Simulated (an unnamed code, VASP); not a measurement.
# ZrNbB2: VASP beside the unnamed code

Contents of INCAR:

```
SYSTEM = ZrNbB2
ALGO     = Normal         ! electronic algorithm
EDIFF    = 1E-6           ! SCF threshold, eV
ENCUT    = 500            ! plane-wave cutoff, eV
GGA      = PE             ! functional
GGA_COMPAT= .FALSE.      
ISIF     = 2              ! what is computed and relaxed
ISMEAR   = 0              ! smearing method
LASPH    = .TRUE.         ! aspherical terms in the spheres
LCHARG   = .FALSE.        ! write CHGCAR
LREAL    = .FALSE.        ! projectors in reciprocal space
LWAVE    = .FALSE.        ! write WAVECAR
NBANDS   = 24             ! bands
NELM     = 120            ! most SCF steps
PREC     = Accurate       ! precision mode
SIGMA    = 0.1            ! smearing width, eV
```

File KPOINTS:

```
k-points
0
G
  6 6 6
  0 0 0
```

The input POSCAR:

```
ZrNbB2
1.0
    2.2050466800      1.2730843000      3.5515894500
   -2.2050466800      1.2730843000      3.5515894500
    0.0000000000     -2.5461685900      3.5515894500
Zr Nb B
1 1 2
Direct
    0.0000000000      0.0000000000      0.0000000000
    0.5000000000      0.5000000000      0.5000000000
    0.1833144600      0.1833144600      0.1833144600
    0.8166855400      0.8166855400      0.8166855400
```

Input for the unnamed code:

```yaml
crystal:
  lattice:
    - [2.20504668, 1.2730843, 3.55158945]
    - [-2.20504668, 1.2730843, 3.55158945]
    - [0.0, -2.54616859, 3.55158945]
  atoms:
    - { symbol: Zr, position: [0.0, 0.0, 0.0] }
    - { symbol: Nb, position: [0.5, 0.5, 0.5] }
    - { symbol: B, position: [0.18331446, 0.18331446, 0.18331446] }
    - { symbol: B, position: [0.81668554, 0.81668554, 0.81668554] }
basis:
  ecutwfc: 420
kpoints:
  mp_grid: { grid: [6, 6, 6] }
hamiltonian:
  xc: pbe
scf:
  occupations: { method: gaussian, width: 0.1 }
  lower_state_search: "off"
output:
  forces: true
  stress: true
  eigenvalues: true
```

Alike in both runs: task single point; functional PBE; k mesh 6 × 6 × 6; occupations gaussian, width 0.1 eV; no spin polarisation.

|  | VASP | unnamed code |
| --- | --- | --- |
| version | VASP 6.6.1 | unnamed code |
| potentials or method | VASP PAW PBE potentials, release 64 (Zr_sv, Nb_sv, B), cutoff 500 eV | scalar-relativistic, plane waves, PAW |
| valence electrons in the cell | 31 | 31 |

VASP gave:

```
gap on the k mesh at the Fermi level (eV)                     : none
pressure (GPa)                                                : -1.3
traceless stress, the component that is largest in VASP (GPa) : 30.70
rms of the force components (eV/Å)                            : 2.377
```

Which values does the unnamed code return?

gap on the k mesh at the Fermi level (eV): none; pressure (GPa): -1.3; traceless stress, the component that is largest in VASP (GPa): 30.54; rms of the force components (eV/Å): 2.369.

Atom by atom the forces differ by 0.007 eV/Å (rms over components). A gap of «none» marks a metal or a gap that the smearing closes.

How long it took:

|  | VASP | unnamed code |
| --- | --- | --- |
| wall time | not given | 2.6 s |
| run on | 1 core | 1 thread |
| processor | Intel Xeon 6975P-C | Intel Xeon Platinum 8259CL (Skylake/Cascade Lake) |
| launch command | `mpirun -np 1 vasp_std > vasp.out` | `dft run input.yaml --threads 1 --pin off --max-ram 2560MiB --backend cpu --events-out ev --progress --plain --runs-dir out` |

Each time is that of a single run on a shared host, so it is rough. A run may also have computed things that aren't shown. The unnamed code was a development build.
